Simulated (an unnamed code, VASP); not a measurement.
## Two plane-wave programs on H2CS2

```
H S C
1.0
     9.20516    0.00000    0.00000
     0.00000    9.20516    0.00000
     0.00000    0.00000    9.20516
H S C
12 12 6
Direct
  0.71528 0.85379 0.50459
  0.76612 0.84779 0.44088
  0.36581 0.59873 0.57428
  0.42833 0.56328 0.53543
  0.68187 0.60660 0.77416
  0.66223 0.57162 0.70291
  0.29316 0.02766 0.65779
  0.29178 0.02835 0.73978
  0.59649 0.97496 0.77457
  0.64264 0.92641 0.72795
  0.86719 0.22532 0.76647
  0.81714 0.16092 0.77480
  0.13492 0.54694 0.30646
  0.90276 0.43833 0.08441
  0.37374 0.72887 0.95035
  0.42809 0.83462 0.26762
  0.18975 0.15066 0.37356
  0.23353 0.16042 0.03757
  0.00284 0.77321 0.77924
  0.07250 0.45131 0.69885
  0.69501 0.32026 0.46434
  0.50951 0.43747 0.20550
  0.92952 0.86410 0.16181
  0.69003 0.09428 0.09358
  0.01796 0.49376 0.19569
  0.40030 0.78284 0.10888
  0.21207 0.15443 0.20561
  0.03721 0.61238 0.73906
  0.60227 0.37904 0.33498
  0.81006 0.97940 0.12720
```

Alike in both runs: functional PBE; dispersion D3(BJ); k mesh 1 × 1 × 1; occupations fermi-dirac, width 0.05 eV; no spin polarisation.

The unnamed code relaxed the structure, and its values are those at the end. VASP's run is a single point on that final structure, the one shown.

|  | VASP | unnamed code |
| --- | --- | --- |
| version | VASP 6.6.1 | unnamed code |
| potentials or method | VASP PAW PBE potentials, release 64 (H, S, C) | scalar-relativistic, plane waves, PAW |
| plane-wave cutoff (eV) | 520 | 420 |
| valence electrons in the cell | 108 | 108 |

VASP gave:

- gap on the k mesh at the Fermi level (eV): 3.43
- rms of the force components (eV/Å): 0.093
- dispersion energy (meV/atom): -76.2

Question: Estimate the unnamed code's values.

Answer: gap on the k mesh at the Fermi level (eV): 3.41; rms of the force components (eV/Å): 0.020; dispersion energy (meV/atom): -76.2.

The unnamed code warned: «xc_potential_rough_in_thin_density».

PBE gaps usually lie below the measured ones, often by a third to a half.

Time and hardware:

- unnamed code: 74 s of wall time on 1 thread (processor not recorded), started by `dft run input.yaml --threads 1 --pin off --max-ram 3072MiB --backend cpu --events-out ev --progress --plain --runs-dir out`.

Each time is that of a single run on a shared host, so it is rough. The unnamed code's time covers its whole relaxation, of 14 steps. The unnamed code was a development build. These times show the scale of the cost.
